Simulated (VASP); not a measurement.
# BiSb (zincblende type) (F-43m) in VASP: further runs

Runs on BiSb (zincblende type). Level: PBEsol. Tasks: relaxation of cell and atoms.

All numbers are computed with VASP 6.6.1; they aren't measurements. Logs are shortened: lines on timing, memory, paths and dates and some standing lists are left out, and cuts for length are marked.

### Step 1. The cell of the first run

Symmetry: F-43m, No. 216, cubic system. The conventional cell has a = 5.671 Å, b = 5.671 Å, c = 5.671 Å, α = 90.00°, β = 90.00°, γ = 90.00°. Bi (site symmetry -43m) has 4 Sb at 2.46 Å within 3.2 Å. Within 3.2 Å of Sb (site symmetry -43m) lie 4 Bi at 2.46 Å.

### Step 2. Relaxation of cell and atoms, PBEsol, target pressure 57 GPa, at which the enthalpy is minimised

Input file INCAR:

```
SYSTEM = BiSb
PREC = Accurate
ENCUT = 600
EDIFF = 1E-6
ISMEAR = -1
SIGMA = 0.1
LREAL = .False.
LASPH = .True.
NELM = 100
ALGO = Normal
ISIF = 3
LWAVE = .False.
LCHARG = .False.
GGA = PS
IBRION = 2
NSW = 60
EDIFFG = -0.005
PSTRESS = 570.0
```

Input file KPOINTS:

```
regular mesh
0
Gamma
  12 12 12
  0 0 0
```

Input file POSCAR:

```
BiSb
1.0
    0.0000000000      2.8353073755      2.8353073755
    2.8353073755      0.0000000000      2.8353073755
    2.8353073755      2.8353073755      0.0000000000
Bi Sb
1 1
Direct
    0.0000000000      0.0000000000      0.0000000000
    0.2500000000      0.2500000000      0.2500000000
```

Potentials or basis: VASP PAW PBE potentials, release 64 (Bi_d, Sb).

The run is started by

```console
> cat potpaw_PBE.64/Bi_d/POTCAR potpaw_PBE.64/Sb/POTCAR > POTCAR
> mpirun -np 1 vasp_std > vasp.out
```

OUTCAR:

```text
SYSTEM = BiSb
   PREC = Accurate
   ENCUT = 600
   EDIFF = 1E-6
   ISMEAR = -1
   LREAL = .False.
   LASPH = .True.
   NELM = 100
   ISIF = 3
   GGA = PS
   IBRION = 2
   NSW = 60
   EDIFFG = -0.005
   PSTRESS = 570.0

 ion  position               nearest neighbor table
   1  0.000  0.000  0.000-   2 2.46   2 2.46   2 2.46   2 2.46
   2  0.250  0.250  0.250-   1 2.46   1 2.46   1 2.46   1 2.46

  LATTYP: Found a face centered cubic cell.
 ALAT       =     5.6706147510

  Lattice vectors:

 A1 = (   0.0000000000,   2.8353073755,   2.8353073755)
 A2 = (   2.8353073755,   0.0000000000,   2.8353073755)
 A3 = (   2.8353073755,   2.8353073755,   0.0000000000)

Analysis of symmetry for initial positions (statically):
=====================================================================
 Subroutine PRICEL returns:
 Original cell was already a primitive cell.

 Routine SETGRP: Setting up the symmetry group for a
 face centered cubic supercell.

 Subroutine GETGRP returns: Found 24 space group operations
 (whereof 24 operations were pure point group operations)
 out of a pool of 48 trial point group operations.

The static configuration has the point symmetry T_d .

Analysis of symmetry for dynamics (positions and initial velocities):
=====================================================================
 Subroutine PRICEL returns:
 Original cell was already a primitive cell.

 Routine SETGRP: Setting up the symmetry group for a
 face centered cubic supercell.

 Subroutine GETGRP returns: Found 24 space group operations
 (whereof 24 operations were pure point group operations)
 out of a pool of 48 trial point group operations.

The dynamic configuration has the point symmetry T_d .

 Subroutine INISYM returns: Found 24 space group operations
 (whereof 24 operations are pure point group operations),
 and found     1 'primitive' translations

----------------------------------------------------------------------------------------

                                     Primitive cell

  volume of cell :      45.5859

  direct lattice vectors                    reciprocal lattice vectors
     0.000000000  2.835307375  2.835307375    -0.176347723  0.176347723  0.176347723
     2.835307375  0.000000000  2.835307375     0.176347723 -0.176347723  0.176347723
     2.835307375  2.835307375  0.000000000     0.176347723  0.176347723 -0.176347723

  length of vectors
     4.009730144  4.009730144  4.009730144     0.305443216  0.305443216  0.305443216

  position of ions in fractional coordinates (direct lattice)
     0.000000000  0.000000000  0.000000000
[... 91 lines left out ...]
   EMIN   =  10.00;   EMAX   =-10.00  energy-range for DOS
   EFERMI =   0.00;   METHOD = LEGACY
   ISMEAR =    -1;   SIGMA  =   0.10  broadening in eV -4-tet -1-fermi 0-gaus
   EFERMI_NEDOS =   21; number of points for ismear=-14 and -15
   IALGO  =     38    algorithm
   IMIX   =      4    mixing-type and parameters
     AMIX     =   0.40;   BMIX     =  1.00
     AMIX_MAG =   1.60;   BMIX_MAG =  1.00
  volume/ion in A,a.u.               =      22.79       153.81
  Fermi-wavevector in a.u.,A,eV,Ry     =   1.243965  2.350752 21.054307  1.547448
  Thomas-Fermi vector in A             =   2.378252
   LORBIT       =      0    0 simple, 1 ext, 2 COOP (PROOUT), +10 PAW based schemes
   GGA     = PS    functional components
   LHFCALC =     F    Hartree Fock is set to
   AEXX    =    0.0000 exact exchange contribution
   IVDW    =     0    specifies the selected vdW correction
   LEPSILON=     F    determine dielectric tensor
   LRPA    =     F    only Hartree local field effects (RPA)
 conjugate gradient relaxation of ions
 non-spin polarized calculation
  energy-cutoff  :      600.00
  volume of cell :       45.59
 maximum number of plane-waves:      1540
   NGX = 17   NGY = 17   NGZ = 17

--------------------------------------- Ionic step        1  -------------------------------------------

 number of electron      20.0000004 magnetization

 Free energy of the ion-electron system (eV)
  ---------------------------------------------------
  ext. energy  EPLUGINS =         0.00000000
  ---------------------------------------------------
  free energy    TOTEN  =        -1.99906599 eV

  energy without entropy =       -1.97133067  energy(sigma->0) =       -1.98519833

------------------------ aborting loop because EDIFF is reached ----------------------------------------

  FORCE on cell =-STRESS in cart. coord.  units (eV):
  Direction    XX          YY          ZZ          XY          YZ          ZX
  --------------------------------------------------------------------------------------
  -------------------------------------------------------------------------------------
  Total       24.5620917     24.5620917     24.5620917      0.0000000      0.0000000      0.0000000
  in kB      863.2677021    863.2677021    863.2677021      0.0000000      0.0000000      0.0000000
  external PRESSURE =     293.2677021 kB  Pullay stress =     570.0000000 kB
[... 25 lines left out ...]
--------------------------------------- Ionic step        2  -------------------------------------------

 number of electron      19.9999991 magnetization

 E-fermi :   4.8324     XC(G=0):  -8.6410

 val. band max:        4.7991597799   @ k =   0.4167   0.3333   0.0833
 cond. band min:       4.8756104937   @ k =   0.1667   0.1667   0.0000
 fundamental gap:      0.0764507137
 Fermi energy:         4.8324201808

 k-point     1 :       0.0000    0.0000    0.0000
  band No.  band energies     occupation
      1     -18.1092      2.00000
      2     -18.1092      2.00000
      3     -18.1092      2.00000
      4     -18.0802      2.00000
      5     -18.0802      2.00000
      6      -8.0118      2.00000
      7      -1.1099      2.00000
      8       3.1526      2.00000
      9       3.1526      2.00000
     10       3.1526      2.00000
     11       5.5072      0.00234
     12       5.5072      0.00234
     13       5.5072      0.00234
     14       8.3146      0.00000
[... 504 lines left out ...]
--------------------------------------- Ionic step        5  -------------------------------------------

 number of electron      20.0000000 magnetization

 Free energy of the ion-electron system (eV)
  ---------------------------------------------------
  ext. energy  EPLUGINS =         0.00000000
  ---------------------------------------------------
  free energy    TOTEN  =        -4.27193954 eV

  energy without entropy =       -4.24660402  energy(sigma->0) =       -4.25927178

 E-fermi :  10.5612     XC(G=0): -10.6825

 val. band max:       10.5222255505   @ k =   0.1667   0.1667   0.0000
 cond. band min:      10.5795968469   @ k =   0.3333   0.2500   0.0000
 fundamental gap:      0.0573712964
 Fermi energy:        10.5611619408

 k-point     1 :       0.0000    0.0000    0.0000
  band No.  band energies     occupation
      1     -13.7216      2.00000
      2     -13.7216      2.00000
      3     -13.7216      2.00000
      4     -13.5756      2.00000
      5     -13.5756      2.00000
      6      -6.1342      2.00000
      7       7.0337      2.00000
      8       8.1550      2.00000
      9       8.1550      2.00000
     10       8.1550      2.00000
     11      10.7002      0.39880
     12      10.7002      0.39880
     13      10.7002      0.39880
     14      13.5381      0.00000
[... 424 lines left out ...]
  energy  without entropy=       -4.2466040243  energy(sigma->0) =       -4.25927178

  enthalpy is  TOTEN    =        13.7809718351 eV   P V=       18.0529113725

 reached required accuracy - stopping structural energy minimisation
```

OSZICAR:

```text
N       E                     dE             d eps       ncg     rms          rms(c)
DAV:   1     0.172326957154E+03    0.17233E+03   -0.11018E+04  2024   0.172E+03
DAV:   2     0.941385859420E+01   -0.16291E+03   -0.16094E+03  2142   0.411E+02
[... 46 lines left out ...]
       N       E                     dE             d eps       ncg     rms          rms(c)
DAV:   1    -0.427284150894E+01    0.37761E-01   -0.23335E-02  2544   0.295E+00    0.161E-01
DAV:   2    -0.427208262261E+01    0.75889E-03   -0.14348E-03  2460   0.796E-01    0.646E-02
DAV:   3    -0.427193586738E+01    0.14676E-03   -0.61994E-04  2598   0.459E-01    0.820E-03
DAV:   4    -0.427193758976E+01   -0.17224E-05   -0.26896E-05  2354   0.609E-02    0.404E-03
DAV:   5    -0.427193903216E+01   -0.14424E-05   -0.27172E-06  1946   0.293E-02    0.321E-03
DAV:   6    -0.427193953735E+01   -0.50520E-06   -0.94821E-07  1266   0.161E-02
   5 F= 0.13780972E+02 E0= 0.13793640E+02  d E =-.437866E+00
```

Wall time 98 s (1 thread of AMD EPYC 9R45 (Zen 5), shared host); peak memory 0.2 GiB.

What came out:

- Free energy: -4.2719 eV
- Relaxed volume: 25.37 Å³/atom
- Relaxed cell: a = 4.156 Å, b = 4.156 Å, c = 4.156 Å, α = 60.00°, β = 60.00°, γ = 60.00°
- Space group after relaxing (to 0.1 Å): F-43m (No. 216)
- Energy change on relaxing (the run minimises the enthalpy): -1136.4 meV/atom
- Ionic steps: 5
- Pressure after relaxing: 57.0 GPa
- Band gap on the k mesh: zero (bands 10 and 11 overlap by 2.67 eV)

Step by step:
```
step  energy change (eV)  largest force (eV/Å)  pressure (GPa)  volume (Å³)
   1              0.0000                0.0000           86.33        45.59
   2             -6.1722                0.0000            3.82        79.02
   3             -2.7200                0.0000           51.33        52.07
   4             -2.3115                0.0000           56.52        50.85
   5             -2.2729                0.0000           57.01        50.74
```

Final structure:
```yaml
crystal:
  lattice:
    - [0.00000, 2.93845, 2.93845]
    - [2.93845, 0.00000, 2.93845]
    - [2.93845, 2.93845, 0.00000]
  atoms:
    - { symbol: Bi, position: [0.00000, 0.00000, 0.00000] }
    - { symbol: Sb, position: [0.25000, 0.25000, 0.25000] }
```

Caveat: the cell is relaxed towards a set pressure, so the run minimises the enthalpy, not the energy; the PAW data sets were made with another functional, which shifts forces and pressure a little; spin-orbit coupling is left out, which moves the levels of the heavy elements.

### Step 3. Relaxation of cell and atoms, PBEsol, target pressure 57 GPa, at which the enthalpy is minimised

This run uses another cell than the first one, of 25.35 Å³/atom.

Input file INCAR:

```
SYSTEM = BiSb
PREC = Accurate
ENCUT = 600
EDIFF = 1E-7
ISMEAR = -1
SIGMA = 0.1
LREAL = .FALSE.
LASPH = .TRUE.
NELM = 60
ALGO = Normal
ISIF = 3
LWAVE = .FALSE.
LCHARG = .FALSE.
GGA = PS
IBRION = 2
NSW = 32
EDIFFG = -0.005
PSTRESS = 570.0
```

Input file KPOINTS:

```
Automatic mesh
0
G
  12 12 12
  0 0 0
```

Input file POSCAR:

```
BiSb
1.0
    0.0000000000      2.9374389645      2.9374389645
    2.9374389645      0.0000000000      2.9374389645
    2.9374389645      2.9374389645      0.0000000000
Bi Sb
1 1
Direct
    0.0000000000      0.0000000000      0.0000000000
    0.2500000000      0.2500000000      0.2500000000
```

Potentials or basis: VASP PAW PBE potentials, release 64 (Bi_d, Sb).

The run is started by

```console
> cat potpaw_PBE.64/Bi_d/POTCAR potpaw_PBE.64/Sb/POTCAR > POTCAR
> mpirun -np 1 vasp_std > vasp.out
```

OUTCAR:

```text
SYSTEM = BiSb
   PREC = Accurate
   ENCUT = 600
   EDIFF = 1E-7
   ISMEAR = -1
   LREAL = .FALSE.
   LASPH = .TRUE.
   NELM = 60
   ISIF = 3
   GGA = PS
   IBRION = 2
   NSW = 32
   EDIFFG = -0.005
   PSTRESS = 570.0

 ion  position               nearest neighbor table
   1  0.000  0.000  0.000-   2 2.54   2 2.54   2 2.54   2 2.54
   2  0.250  0.250  0.250-   1 2.54   1 2.54   1 2.54   1 2.54

  LATTYP: Found a face centered cubic cell.
 ALAT       =     5.8748779290

  Lattice vectors:

 A1 = (   0.0000000000,   2.9374389645,   2.9374389645)
 A2 = (   2.9374389645,   0.0000000000,   2.9374389645)
 A3 = (   2.9374389645,   2.9374389645,   0.0000000000)

Analysis of symmetry for initial positions (statically):
=====================================================================
 Subroutine PRICEL returns:
 Original cell was already a primitive cell.

[... 259 lines left out ...]
 cond. band min:      10.5769910084   @ k =   0.3333   0.2500   0.0000
 fundamental gap:      0.0579657386
 Fermi energy:        10.5585312375

 k-point     1 :       0.0000    0.0000    0.0000
  band No.  band energies     occupation
      1     -13.7238      2.00000
      2     -13.7238      2.00000
      3     -13.7238      2.00000
      4     -13.5778      2.00000
      5     -13.5778      2.00000
      6      -6.1352      2.00000
      7       7.0298      2.00000
      8       8.1525      2.00000
      9       8.1525      2.00000
     10       8.1525      2.00000
     11      10.6978      0.39807
     12      10.6978      0.39807
     13      10.6978      0.39807
     14      13.5358      0.00000
[... 377 lines left out ...]
      1     -13.7588      2.00000
      2     -13.6900      2.00000
      3     -13.6878      2.00000
      4     -13.5823      2.00000
      5     -13.5790      2.00000
      6      -3.8362      2.00000
      7      -0.1895      2.00000
      8       4.4979      2.00000
      9       6.0660      2.00000
     10       9.5523      1.99991
     11      12.0098      0.00000
     12      13.0225      0.00000
     13      15.3594      0.00000
     14      16.7383      0.00000

 [... further k-points ...]
[... 5 lines left out ...]
  --------------------------------------------------------------------------------------
  -------------------------------------------------------------------------------------
  Total       18.0572615     18.0572615     18.0572615      0.0000000      0.0000000     -0.0000000
  in kB      570.0466131    570.0466131    570.0466131      0.0000000      0.0000000     -0.0000000
  external PRESSURE =       0.0466131 kB  Pullay stress =     570.0000000 kB
[... 21 lines left out ...]
  energy  without entropy=       -4.2507407878  energy(sigma->0) =       -4.26340849

  enthalpy is  TOTEN    =        13.7797087609 eV   P V=       18.0557849617

 reached required accuracy - stopping structural energy minimisation
```

OSZICAR:

```text
N       E                     dE             d eps       ncg     rms          rms(c)
DAV:   1     0.167248702173E+03    0.16725E+03   -0.10874E+04  2016   0.167E+03
DAV:   2     0.690807888038E+01   -0.16034E+03   -0.15843E+03  2166   0.402E+02
[... 25 lines left out ...]
DAV:   4    -0.427607111954E+01   -0.46944E-05   -0.14648E-04  2368   0.142E-01    0.936E-03
DAV:   5    -0.427607543205E+01   -0.43125E-05   -0.15680E-05  3088   0.672E-02    0.790E-03
DAV:   6    -0.427607649468E+01   -0.10626E-05   -0.47450E-06  2598   0.356E-02    0.184E-03
DAV:   7    -0.427607633428E+01    0.16039E-06   -0.45622E-07  2208   0.127E-02    0.663E-04
DAV:   8    -0.427607618364E+01    0.15064E-06   -0.28277E-08  1152   0.205E-03    0.856E-05
DAV:   9    -0.427607620077E+01   -0.17132E-07   -0.76219E-09  1074   0.151E-03
   3 F= 0.13779709E+02 E0= 0.13792376E+02  d E =-.508502E-04
```

Wall time 98 s (1 thread of AMD EPYC 9R45 (Zen 5), shared host); peak memory 0.22 GiB.

Results:

```
Free energy                                                : -4.2761 eV
Relaxed volume                                             : 25.38 Å³/atom
Relaxed cell                                               : a = 4.156 Å, b = 4.156 Å, c = 4.156 Å, α = 60.00°, β = 60.00°, γ = 60.00°
Space group after relaxing (to 0.1 Å)                      : F-43m (No. 216)
Energy change on relaxing (the run minimises the enthalpy) : -10.7 meV/atom
Ionic steps                                                : 3
Pressure after relaxing                                    : 57.0 GPa
Band gap on the k mesh                                     : zero (bands 10 and 11 overlap by 2.67 eV)
```

Step by step:
```csv
step,energy change (eV),largest force (eV/Å),pressure (GPa),volume (Å³)
1,0.0000,0.0000,57.27,50.69
2,-0.1117,0.0000,55.85,51.01
3,-0.0215,0.0000,57.00,50.75
```

Final structure:
```
Bi Sb
1.0
     0.00000    2.93860    2.93860
     2.93860    0.00000    2.93860
     2.93860    2.93860    0.00000
Bi Sb
1 1
Direct
  0.00000 0.00000 0.00000
  0.25000 0.25000 0.25000
```

Levels at points of the mesh, in eV from the Fermi level:
| k point | band 6 | band 7 | band 8 | band 9 | band 10 | band 11 | band 12 | band 13 | band 14 |
| --- | --- | --- | --- | --- | --- | --- | --- | --- | --- |
| (0.00, 0.00, 0.00) | -16.69 | -3.53 | -2.41 | -2.41 | -2.41 | 0.14 | 0.14 | 0.14 | 2.98 |
| (0.50, 0.00, 0.00) | -14.65 | -10.76 | -4.10 | -4.10 | -2.65 | 1.56 | 1.56 | 3.76 | 7.59 |
| (0.50, 0.50, 0.00) | -13.39 | -11.69 | -5.90 | -5.90 | -1.73 | -1.38 | 7.21 | 7.21 | 8.42 |

Caveat: the cell is relaxed towards a set pressure, so the run minimises the enthalpy, not the energy; the PAW data sets were made with another functional, which shifts forces and pressure a little; spin-orbit coupling is left out, which moves the levels of the heavy elements.
